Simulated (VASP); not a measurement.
```yaml
crystal:
  lattice:
    - [4.01543, 0.00000, 0.00000]
    - [-2.00772, 3.47746, 0.00000]
    - [0.00000, 0.00000, 6.81288]
  atoms:
    - { symbol: Ca, position: [0.00000, 0.00000, 0.00000] }
    - { symbol: Zn, position: [0.33333, 0.66667, 0.63328] }
    - { symbol: Zn, position: [0.66667, 0.33333, 0.36672] }
    - { symbol: P, position: [0.66667, 0.33333, 0.73625] }
    - { symbol: P, position: [0.33333, 0.66667, 0.26375] }
```

These are PBE GGA + U (Dudarev), VASP's PBE PAW potentials (set 64) (plane waves; VASP 6.6.1) values and carry that method's errors. Run with 400 eV cut-off, 6×6×3 Γ-centred mesh, Gaussian smearing of 0.050 eV, potentials Ca_sv Zn P, U − J: Zn 1.00 eV.

**Question.** Give the force on each atom (eV/Å).

**Answer.** 
```tsv
atom	Fx	Fy	Fz
Ca1	0.000	0.000	0.000
Zn2	0.000	0.000	0.006
Zn3	0.000	0.000	-0.006
P4	0.000	0.000	0.148
P5	0.000	0.000	-0.148
```

**Question.** Give the stress tensor in GPa (positive for a compressed cell).

**Answer.** 
```
1.35  0.00  0.00
0.00  1.35  0.00
0.00  0.00  1.04
```
The pressure is its mean diagonal, 1.25 GPa.

The structure comes from a computed database's CaZn2P2 entry (P-3m1); how it stands against other phases isn't given here. The cell was not relaxed at this level. The run is one of a series of settings (LDAU = .TRUE., LDAUJ = 0 0 0, LDAUL = -1 2 -1, LDAUTYPE = 2, LDAUU = 0 1.0 0 against the base run), some of them coarse on purpose.
